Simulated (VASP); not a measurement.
Computed with PBEsol GGA, VASP's PBE PAW potentials (set 64) (plane waves; VASP 6.6.1).

A VASP calculation is set up with these files.

File POSCAR:
```
GdS
1
    0.0000000000     2.7153217533     2.7153217533
    2.7153217533    -0.0000000000     2.7153217533
    2.7153217533     2.7153217533     0.0000000000
Gd S
1 1
Direct
  0.0000000000   0.0000000000   0.0000000000
  0.5000000000   0.5000000000   0.5000000000
```

INCAR:
```
SYSTEM = GdS
PREC = Accurate; ENCUT = 480; LREAL = .False.
LASPH = .True.
EDIFF = 1E-7; NELM = 100; ALGO = Normal
LMAXMIX = 6
ISMEAR = 1; SIGMA = 0.1
GGA = PS
IBRION = 2; NSW = 40; ISIF = 3
EDIFFG = -0.01; PSTRESS = 50
LWAVE = .False.; LCHARG = .False.
```

**KPOINTS**
```
Automatic mesh
0
Gamma
10 10 10
0 0 0
```

POTCAR, in this order: Gd_3 S (PBE.64 set). Program: vasp_std.

Question: What will the output report for the number of irreducible k-points (NKPTS), number of bands (NBANDS), largest plane-wave count, number of space-group operations, FFT grid (NGX, NGY, NGZ)?

Answer: 
```json
{
  "number of irreducible k-points (NKPTS)": "47",
  "number of bands (NBANDS)": "11",
  "largest_plane_wave_count": "982",
  "number_of_space_group_operations": "48",
  "FFT grid (NGX, NGY, NGZ)": "28 × 28 × 28"
}
```

The structure comes from a computed database's GdS entry (Fm-3m); how it stands against other phases isn't given here. It was relaxed first under an external pressure of 5 GPa. The electron count is odd and the run is not spin-polarised, which forces a metal. The 4f electrons are frozen in the core of the lanthanide potential, so the 4f levels and their magnetism are missing.
